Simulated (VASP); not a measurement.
Consider the following.

```xyz
2
Lattice="0.0000 3.0905 3.0905 3.0905 0.0000 3.0905 3.0905 3.0905 0.0000" Properties=species:S:1:pos:R:3 pbc="T T T"
Hg     0.0000     0.0000     0.0000
Te     1.5453     1.5453     1.5453
```

Method: PBEsol GGA, VASP's PBE PAW potentials (set 64) (plane waves; VASP 6.6.1). Numerical set-up: 500 eV cut-off, 10×10×10 Γ-centred mesh, first-order Methfessel-Paxton smearing of 0.10 eV, potentials Hg Te.

Energy and stress use the plane-wave basis of the starting cell.

Task: The ions, cell shape and volume at an external pressure of 20.0 GPa are relaxed. Give the cell that the relaxation ends in.

Result: 
```xyz
2
Lattice="0.0000 2.9970 2.9970 2.9970 0.0000 2.9970 2.9970 2.9970 0.0000" Properties=species:S:1:pos:R:3 pbc="T T T"
Hg     0.0000     0.0000     0.0000
Te     1.4985     1.4985     1.4985
```
Space group F-43m (216), at a tolerance of 0.03 Å.

Task: How do energy and volume change from the first to the last step?

Result: The energy (σ→0) changes by +237.6 meV/atom and the volume by -8.8 %, in 5 ionic steps.

```json
[
 {"step": "1", "E(σ→0) (eV)": "-4.1061", "max force (eV/Å)": "0.000", "pressure (GPa)": "10.00", "volume (Å³)": "59.04"},
 {"step": "2", "E(σ→0) (eV)": "-1.5921", "max force (eV/Å)": "0.000", "pressure (GPa)": "56.56", "volume (Å³)": "44.65"},
 {"step": "3", "E(σ→0) (eV)": "-3.6722", "max force (eV/Å)": "0.000", "pressure (GPa)": "19.28", "volume (Å³)": "54.17"},
 {"step": "4", "E(σ→0) (eV)": "-3.6433", "max force (eV/Å)": "0.000", "pressure (GPa)": "19.80", "volume (Å³)": "53.94"},
 {"step": "5", "E(σ→0) (eV)": "-3.6310", "max force (eV/Å)": "0.000", "pressure (GPa)": "20.08", "volume (Å³)": "53.84"}
]
```

The compound is HgTe in the zinc blende structure. This run relaxes it under an external pressure of 20 GPa, where the cell is hypothetical: real HgTe turns into other, denser phases at much lower pressure. Symmetry was kept, so distortions that lower it aren't found.
